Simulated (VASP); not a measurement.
All values below come from PBEsol GGA, VASP's PBE PAW potentials (set 64) (plane waves; VASP).

VASP input:

POSCAR:
```
Al
1
    0.0000000000     2.0497570000     2.0497570000
    2.0497570000     0.0000000000     2.0497570000
    2.0497570000     2.0497570000     0.0000000000
Al
1
Direct
  0.0000000000   0.0000000000   0.0000000000
```

**INCAR**
```
# general
SYSTEM = Al
PREC   = Accurate
ENCUT  = 300   # plane-wave cut-off (eV)
LREAL  = F   # projection in real space or not
LASPH  = T   # aspherical one-centre terms

# electronic loop
EDIFF  = 1E-6   # SCF stop (eV)
NELM   = 100
ALGO   = Normal   # blocked Davidson

# smearing
ISMEAR = -1   # Fermi-Dirac
SIGMA  = 0.3

# functional
GGA    = PS   # PBEsol

# ions
ISIF   = 2   # forces and stress, cell fixed

# output
LWAVE  = F
LCHARG = F
```

### KPOINTS
```
kpoints
0
gamma
  11 11 11
0 0 0
```

POTCAR, in this order: Al (PBE.64 set). Program: vasp_std.

The run wrote:

File OSZICAR:
```
       N       E                     dE             d eps       ncg     rms          rms(c)
DAV:   1    -0.322812634564E+01   -0.32281E+01   -0.63638E+02   725   0.187E+02
DAV:   2    -0.416180450498E+01   -0.93368E+00   -0.86543E+00   790   0.216E+01
DAV:   3    -0.416685918957E+01   -0.50547E-02   -0.50505E-02   750   0.166E+00
DAV:   4    -0.416686718307E+01   -0.79935E-05   -0.79937E-05   730   0.635E-02
DAV:   5    -0.416686721587E+01   -0.32791E-07   -0.32639E-07   755   0.315E-03    0.139E+00
DAV:   6    -0.415035248601E+01    0.16515E-01   -0.24157E-03   675   0.306E-01    0.788E-01
DAV:   7    -0.413918674537E+01    0.11166E-01   -0.65866E-03   675   0.488E-01    0.166E-01
DAV:   8    -0.413917088834E+01    0.15857E-04   -0.30941E-05   675   0.561E-02    0.864E-03
DAV:   9    -0.413917005874E+01    0.82960E-06   -0.57541E-07   660   0.490E-03
   1 F= -.41391701E+01 E0= -.40806822E+01  d E =-.116976E+00
```

OUTCAR:
```
------------------------ aborting loop because EDIFF is reached ----------------------------------------
  FORCE on cell =-STRESS in cart. coord.  units (eV):
  Direction    XX          YY          ZZ          XY          YZ          ZX
  --------------------------------------------------------------------------------------
  Total       -0.4395012     -0.4395012     -0.4395012      0.0000000      0.0000000     -0.0000000
  in kB      -40.8821281    -40.8821281    -40.8821281      0.0000000      0.0000000     -0.0000000
  external PRESSURE =     -40.8821281 kB  Pullay stress =       0.0000000 kB
  volume of cell :       17.22
      direct lattice vectors                 reciprocal lattice vectors
     0.000000000  2.049757000  2.049757000    -0.243931354  0.243931354  0.243931354
     2.049757000  0.000000000  2.049757000     0.243931354 -0.243931354  0.243931354
     2.049757000  2.049757000  0.000000000     0.243931354  0.243931354 -0.243931354
 POSITION                                       TOTAL-FORCE (eV/Angst)
 -----------------------------------------------------------------------------------
      0.00000      0.00000      0.00000         0.000000     -0.000000     -0.000000
 -----------------------------------------------------------------------------------
    total drift:                                0.000000     -0.000000     -0.000000
  FREE ENERGIE OF THE ION-ELECTRON SYSTEM (eV)
  ---------------------------------------------------
  free  energy   TOTEN  =        -4.1391700587 eV

  energy  without entropy=       -4.0221943965  energy(sigma->0) =       -4.08068223
```
(Selected blocks of OUTCAR.)

**OUTCAR**
```
 val. band max:        7.2861170616   @ k =  -0.4545   0.4545   0.0909

 cond. band min:       7.5289022674   @ k =  -0.4545   0.3636   0.0000


 Fermi energy:         7.5264676882

 k-point     1 :       0.0000    0.0000    0.0000
  band No.  band energies     occupation
      1      -3.3255      2.00000
      2      19.9128      0.00000
      3      19.9128      0.00000
      4      19.9128      0.00000
      5      21.0473      0.00000

 k-point     2 :       0.0909    0.0000    0.0000
  band No.  band energies     occupation
      1      -3.1073      2.00000
      2      16.9729      0.00000
      3      19.1958      0.00000
      4      19.1958      0.00000
      5      21.8295      0.00000

 k-point     3 :       0.1818    0.0000    0.0000
  band No.  band energies     occupation
      1      -2.4546      2.00000
      2      13.4013      0.00000
      3      18.4469      0.00000
      4      18.4469      0.00000
      5      21.6349      0.00000

 k-point     4 :       0.2727    0.0000    0.0000
  band No.  band energies     occupation
      1      -1.3732      2.00000
      2      10.0523      0.00044
      3      18.0338      0.00000
      4      18.0338      0.00000
      5      21.4424      0.00000

 k-point     5 :       0.3636    0.0000    0.0000
  band No.  band energies     occupation
      1       0.1278      2.00000
      2       7.0195      1.68838
      3      17.9815      0.00000
      4      17.9815      0.00000
      5      20.0820      0.00000

 k-point     6 :       0.4545    0.0000    0.0000
  band No.  band energies     occupation
      1       2.0360      2.00000
      2       4.3414      1.99995
      3      18.2823      0.00000
      4      18.2823      0.00000
      5      19.0444      0.00000

 k-point     7 :       0.0909    0.0909    0.0000
  band No.  band energies     occupation
      1      -3.0346      2.00000
      2      17.9332      0.00000
      3      17.9332      0.00000
...
```

The structure is a computed database's fcc Al entry with its cell scaled up on purpose, so the negative pressure is that of a stretched lattice; how it stands against other phases isn't given here. The cell was not relaxed at this level. Al is a metal: the "val. band max" and "cond. band min" are only the mesh's levels just below and above the Fermi energy, and the space between them is no band gap. The run is one of a series of settings (SIGMA = 0.3 against the base run), some of them coarse on purpose.
